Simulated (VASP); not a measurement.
Given:

```
Ru
1.0
    1.34486    -2.32936     0.00000
    1.34486     2.32936     0.00000
    0.00000     0.00000     4.24213
Ru
2
Direct
  0.33333   0.66667   0.25000
  0.66667   0.33333   0.75000
```

The numbers are results of PBEsol GGA, VASP's PBE PAW potentials (set 64) (plane waves; VASP), not measurements. Settings: 480 eV cut-off, 18×18×10 Γ-centred mesh, first-order Methfessel-Paxton smearing of 0.10 eV, potentials Ru_pv.

Each row applies one change to this cell, which was relaxed at other settings and keeps the small stress of the first row; at a fixed cut-off the stress holds a Pulay part, so it need not integrate to ΔE exactly. Stress is in GPa, positive when the cell is compressed.

```json
[
 {"change": "none", "ΔE (meV/atom)": "0.0", "σxx": "0.30", "σyy": "0.30", "σzz": "1.60", "largest shear component, with its sign (GPa)": "0.00", "largest force (eV/Å)": "0.000"},
 {"change": "uniaxial strain of +0.5 % along x with the ions relaxed", "ΔE (meV/atom)": "0.5", "σxx": "-2.74", "σyy": "-0.69", "σzz": "0.53", "largest shear component, with its sign (GPa)": "0.00", "largest force (eV/Å)": "0.004"},
 {"change": "uniaxial strain of -0.5 % along x with the ions relaxed", "ΔE (meV/atom)": "0.8", "σxx": "3.47", "σyy": "1.31", "σzz": "2.68", "largest shear component, with its sign (GPa)": "0.00", "largest force (eV/Å)": "0.004"},
 {"change": "uniaxial strain of +1.0 % along x with the ions relaxed", "ΔE (meV/atom)": "(withheld)", "σxx": "(withheld)", "σyy": "(withheld)", "σzz": "(withheld)", "largest shear component, with its sign (GPa)": "(withheld)", "largest force (eV/Å)": "(withheld)"},
 {"change": "uniaxial strain of -1.0 % along x with the ions relaxed", "ΔE (meV/atom)": "2.9", "σxx": "6.78", "σyy": "2.37", "σzz": "3.78", "largest shear component, with its sign (GPa)": "0.00", "largest force (eV/Å)": "0.000"},
 {"change": "uniaxial strain of +1.5 % along x with the ions relaxed", "ΔE (meV/atom)": "5.0", "σxx": "-8.40", "σyy": "-2.61", "σzz": "-1.47", "largest shear component, with its sign (GPa)": "0.00", "largest force (eV/Å)": "0.001"},
 {"change": "uniaxial strain of -1.5 % along x with the ions relaxed", "ΔE (meV/atom)": "6.5", "σxx": "10.28", "σyy": "3.46", "σzz": "4.88", "largest shear component, with its sign (GPa)": "0.00", "largest force (eV/Å)": "0.001"},
 {"change": "uniaxial strain of +2.0 % along x with the ions relaxed", "ΔE (meV/atom)": "9.0", "σxx": "-11.06", "σyy": "-3.54", "σzz": "-2.40", "largest shear component, with its sign (GPa)": "0.00", "largest force (eV/Å)": "0.001"},
 {"change": "uniaxial strain of -2.0 % along x with the ions relaxed", "ΔE (meV/atom)": "11.5", "σxx": "13.98", "σyy": "4.58", "σzz": "5.97", "largest shear component, with its sign (GPa)": "0.00", "largest force (eV/Å)": "0.001"},
 {"change": "uniaxial strain of +2.5 % along x with the ions relaxed", "ΔE (meV/atom)": "(withheld)", "σxx": "(withheld)", "σyy": "(withheld)", "σzz": "(withheld)", "largest shear component, with its sign (GPa)": "(withheld)", "largest force (eV/Å)": "(withheld)"},
 {"change": "uniaxial strain of -2.5 % along x with the ions relaxed", "ΔE (meV/atom)": "18.1", "σxx": "17.88", "σyy": "5.74", "σzz": "7.06", "largest shear component, with its sign (GPa)": "0.00", "largest force (eV/Å)": "0.000"},
 {"change": "uniaxial strain of +3.0 % along x with the ions relaxed", "ΔE (meV/atom)": "20.1", "σxx": "-16.02", "σyy": "-5.34", "σzz": "-4.17", "largest shear component, with its sign (GPa)": "0.00", "largest force (eV/Å)": "0.000"},
 {"change": "uniaxial strain of -3.0 % along x with the ions relaxed", "ΔE (meV/atom)": "26.4", "σxx": "21.99", "σyy": "6.93", "σzz": "8.14", "largest shear component, with its sign (GPa)": "0.00", "largest force (eV/Å)": "0.001"}
]
```

Task: What belongs in the gaps?

Result: 
- uniaxial strain of +2.5 % along x with the ions relaxed, ΔE (meV/atom): 14.0
- uniaxial strain of +2.5 % along x with the ions relaxed, σxx: -13.60
- uniaxial strain of +2.5 % along x with the ions relaxed, σyy: -4.45
- uniaxial strain of +2.5 % along x with the ions relaxed, σzz: -3.30
- uniaxial strain of +2.5 % along x with the ions relaxed, largest shear component, with its sign (GPa): 0.00
- uniaxial strain of +2.5 % along x with the ions relaxed, largest force (eV/Å): 0.001
- uniaxial strain of +1.0 % along x with the ions relaxed, ΔE (meV/atom): 2.1
- uniaxial strain of +1.0 % along x with the ions relaxed, σxx: -5.63
- uniaxial strain of +1.0 % along x with the ions relaxed, σyy: -1.66
- uniaxial strain of +1.0 % along x with the ions relaxed, σzz: -0.49
- uniaxial strain of +1.0 % along x with the ions relaxed, largest shear component, with its sign (GPa): 0.00
- uniaxial strain of +1.0 % along x with the ions relaxed, largest force (eV/Å): 0.000

Failed runs are left out, and for metals the shear rows, which the mesh's noise covers.

The compound is Ru in the hcp structure.
